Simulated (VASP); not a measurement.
Method: PBE GGA, VASP's PBE PAW potentials (set 64) (plane waves; VASP 6.6.1).

VASP ran on this input.

**KPOINTS**
```
Automatic mesh
0
Gamma
6 6 1
0 0 0
```

POSCAR:
```
C, (111) planes slid
1
    2.5222500000     0.0000000000     0.0000000000
   -1.2611250000     2.1843320000     0.0000000000
    0.0000000000     0.0000000000    12.3564500000
C
12
Direct
  0.0000000000   0.0000000000   0.0001000000
  0.0000000000   0.0000000000   0.1251000000
  0.6666670000   0.3333330000   0.1667670000
  0.6666670000   0.3333330000   0.2917670000
  0.3333330000   0.6666670000   0.3334330000
  0.3333330000   0.6666670000   0.4584330000
  0.0000000000   0.0000000000   0.5001000000
  0.0000000000   0.0000000000   0.6251000000
  0.6666670000   0.3333330000   0.6667670000
  0.6666670000   0.3333330000   0.7917670000
  0.3333330000   0.6666670000   0.8334330000
  0.3333330000   0.6666670000   0.9584330000
```

INCAR:
```
ENCUT=450   # plane-wave cut-off (eV)
LWAVE=.FALSE.
ISMEAR=0   # Gaussian
EDIFF=1E-6
SYSTEM=C, (111) planes slid
SIGMA=0.05   # width (eV)
LASPH=.TRUE.   # aspherical one-centre terms
LCHARG=.FALSE.
GGA=PE   # PBE
PREC=Normal
LVHAR=.TRUE.
NELMIN=4
LORBIT=11
NELM=100
SYMPREC=1E-4
LREAL=Auto
ALGO=Normal
```

POTCAR, in this order: C (PBE.64 set). Program: vasp_std. Read from the step before: WAVECAR.

The run wrote:

OUTCAR:
```
 ion  position               nearest neighbor table
   1  0.000  0.000  0.000-   2 1.54  12 1.54  12 1.54  12 1.54
   2  0.000  0.000  0.125-   1 1.54   3 1.54   3 1.54   3 1.54
   3  0.667  0.333  0.167-   4 1.54   2 1.54   2 1.54   2 1.54
   4  0.667  0.333  0.292-   5 1.54   5 1.54   3 1.54   5 1.54
   5  0.333  0.667  0.333-   4 1.54   4 1.54   6 1.54   4 1.54
   6  0.333  0.667  0.458-   5 1.54   7 1.54   7 1.54   7 1.54
   7  0.000  0.000  0.500-   8 1.54   6 1.54   6 1.54   6 1.54
   8  0.000  0.000  0.625-   7 1.54   9 1.54   9 1.54   9 1.54
   9  0.667  0.333  0.667-  10 1.54   8 1.54   8 1.54   8 1.54
  10  0.667  0.333  0.792-  11 1.54  11 1.54   9 1.54  11 1.54
  11  0.333  0.667  0.833-  10 1.54  10 1.54  12 1.54  10 1.54
  12  0.333  0.667  0.958-  11 1.54   1 1.54   1 1.54   1 1.54
  LATTYP: Found a hexagonal cell.
 ALAT       =     2.5222500000
 C/A-ratio  =     4.8989790861
 Subroutine PRICEL returns following result:
  LATTYP: Found a face centered cubic cell.
 ALAT       =     3.5670034526
 Subroutine GETGRP returns: Found 12 space group operations
The static configuration has the point symmetry C_3v.
 The point group associated with its full space group is D_3d.
The dynamic configuration has the point symmetry C_3v.
 Subroutine INISYM returns: Found 12 space group operations
 Subroutine IBZKPT returns following result:
 Found      7 irreducible k-points:

 Following reciprocal coordinates:
            Coordinates               Weight
  0.000000  0.000000  0.000000      1.000000
  0.166667 -0.000000  0.000000      6.000000
  0.333333 -0.000000  0.000000      6.000000
  0.500000 -0.000000  0.000000      3.000000
  0.166667  0.166667  0.000000      6.000000
  0.333333  0.166667  0.000000     12.000000
  0.333333  0.333333  0.000000      2.000000
   k-points           NKPTS =      7   k-points in BZ     NKDIM =      7   number of bands    NBANDS=     31
   number of dos      NEDOS =    301   number of ions     NIONS =     12
   total plane-waves  NPLWV =  12544
   dimension x,y,z NGX =    14 NGY =   14 NGZ =   64
   dimension x,y,z NGXF=    28 NGYF=   28 NGZF=  128
   ions per type =              12
   PREC   = normal    normal or accurate (medium, high low for compatibility)
   ISTART =      1    job   : 0-new  1-cont  2-samecut
   ICHARG =      0    charge: 1-file 2-atom 10-const
   ISPIN  =      1    spin polarized calculation?
   LNONCOLLINEAR =      F non collinear calculations
   LSORBIT =      F    spin-orbit coupling
   INIWAV =      1    electr: 0-lowe 1-rand  2-diag
   ENCUT  =  450.0 eV  33.07 Ry    5.75 a.u.   4.36  4.36 21.37*2*pi/ulx,y,z
   NELM   =    100;   NELMIN=  4; NELMDL=  0     # of ELM steps
   EDIFF  = 0.1E-05   stopping-criterion for ELM
   LREAL  =      T    real-space projection
   NLSPLINE    = F    spline interpolate recip. space projectors
   LMAXMIX     =    2 max onsite mixed and CHGCAR
   VOSKOWN=      0    Vosko Wilk Nusair interpolation
   EDIFFG = 0.1E-04   stopping-criterion for IOM
   NSW    =      0    number of steps for IOM
   NBLOCK =      1;   KBLOCK =      1    inner block; outer block
   IBRION =     -1    ionic relax: 0-MD 1-quasi-New 2-CG
   NFREE  =      0    steps in history (QN), initial steepest desc. (CG)
   ISIF   =      2    stress and relaxation
   ISYM   =      2    0-nonsym 1-usesym 2-fastsym
   TEIN   =    0.0    initial temperature
   TEBEG  =    0.0;   TEEND  =   0.0 temperature during run
   SMASS  =  -3.00    Nose mass-parameter (am)
   PSTRESS=    0.0 pullay stress
   NELECT =      48.0000    total number of electrons
   EFERMI =   0.00;   METHOD = LEGACY
   ISMEAR =     0;   SIGMA  =   0.05  broadening in eV -4-tet -1-fermi 0-gaus
   IALGO  =     38    algorithm
   LDIAG  =      T    sub-space diagonalisation (order eigenvalues)
   IMIX   =      4    mixing-type and parameters
     AMIX     =   0.40;   BMIX     =  1.00
     AMIX_MAG =   1.60;   BMIX_MAG =  1.00
...
```

OSZICAR:
```
       N       E                     dE             d eps       ncg     rms          rms(c)
DAV:   1    -0.109106175151E+03   -0.10911E+03   -0.36797E-07   364   0.372E-03    0.600E-04
DAV:   2    -0.109106175164E+03   -0.12613E-07   -0.49876E-08   357   0.137E-03    0.536E-04
DAV:   3    -0.109106175186E+03   -0.22148E-07   -0.10833E-08   343   0.549E-04    0.509E-04
DAV:   4    -0.109106175193E+03   -0.70886E-08   -0.27969E-09   343   0.263E-04
   1 F= -.10910618E+03 E0= -.10910618E+03  d E =-.664005E-18
```

OUTCAR:
```
------------------------ aborting loop because EDIFF is reached ----------------------------------------
  FORCE on cell =-STRESS in cart. coord.  units (eV):
  Direction    XX          YY          ZZ          XY          YZ          ZX
  --------------------------------------------------------------------------------------
  Total        0.8353651      0.8353647      0.5153049      0.0000000      0.0000000     -0.0000000
  in kB       19.6601320     19.6601216     12.1275856      0.0000000      0.0000000     -0.0000000
  external PRESSURE =      17.1492797 kB  Pullay stress =       0.0000000 kB
  volume of cell :       68.08
      direct lattice vectors                 reciprocal lattice vectors
     2.522250000  0.000000000  0.000000000     0.396471404  0.228902932  0.000000000
    -1.261125000  2.184332000  0.000000000     0.000000000  0.457805865  0.000000000
     0.000000000  0.000000000 12.356450000     0.000000000  0.000000000  0.080929393
 POSITION                                       TOTAL-FORCE (eV/Angst)
 -----------------------------------------------------------------------------------
      0.00000      0.00000      0.00124         0.000000      0.000000      0.006816
      0.00000      0.00000      1.54579         0.000000     -0.000000     -0.006816
      1.26113      0.72811      2.06065        -0.000000      0.000000      0.006816
      1.26113      0.72811      3.60520         0.000000     -0.000000     -0.006816
     -0.00000      1.45622      4.12005        -0.000000      0.000000      0.006816
     -0.00000      1.45622      5.66460        -0.000000     -0.000000     -0.006816
      0.00000      0.00000      6.17946        -0.000000      0.000000      0.006816
      0.00000      0.00000      7.72402         0.000000      0.000000     -0.006816
      1.26113      0.72811      8.23887        -0.000000      0.000000      0.006816
      1.26113      0.72811      9.78343        -0.000000     -0.000000     -0.006816
     -0.00000      1.45622     10.29827        -0.000000      0.000000      0.006816
     -0.00000      1.45622     11.84283         0.000000     -0.000000     -0.006816
 -----------------------------------------------------------------------------------
    total drift:                                0.000000      0.000000     -0.006634
  FREE ENERGIE OF THE ION-ELECTRON SYSTEM (eV)
  ---------------------------------------------------
  free  energy   TOTEN  =      -109.1061751928 eV

  energy  without entropy=     -109.1061751928  energy(sigma->0) =     -109.10617519

 total charge

# of ion       s       p       d       tot
------------------------------------------
    1        0.831   1.749   0.000   2.580
    2        0.831   1.749   0.000   2.580
    3        0.831   1.749   0.000   2.580
    4        0.831   1.749   0.000   2.580
    5        0.831   1.749   0.000   2.580
    6        0.831   1.749   0.000   2.580
    7        0.831   1.749   0.000   2.580
    8        0.831   1.749   0.000   2.580
    9        0.831   1.749   0.000   2.580
   10        0.831   1.749   0.000   2.580
   11        0.831   1.749   0.000   2.580
   12        0.831   1.749   0.000   2.580
--------------------------------------------------
tot          9.968  20.988   0.000  30.956
```
(Selected blocks of OUTCAR.)

At this cut-off the stress carries a Pulay error, which pulls relaxed volumes low.

The cell is a supercell, built from C (diamond). Despite its title, the slip is zero here, so this is the perfect crystal, the starting point of a series of slips. Cubic diamond has equal stresses along all axes and no forces on its atoms: the differing XX and ZZ stresses and the small forces are numerical, from the 6×6×1 k-mesh and the finite grids.
